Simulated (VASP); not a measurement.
Relaxed, unreconstructed slabs of RbCl (rock salt). These are PBEsol GGA, VASP's PBE PAW potentials (set 64) (plane waves; VASP 6.6.1) values and carry that method's errors.

Slab and bulk use different k-meshes, so the surface energy is good to a few per cent at best.

Order the faces (100) [8 atoms], (110) [8 atoms] by surface energy, lowest first.

(100) [8 atoms] (0.12 J/m²), (110) [8 atoms] (0.24 J/m²)

Runs of the series that failed, ran out of time, didn't relax or are held back are left out, and each face is given by its thickest slab.

The cell is a thin slab with vacuum, built from RbCl (rock salt).
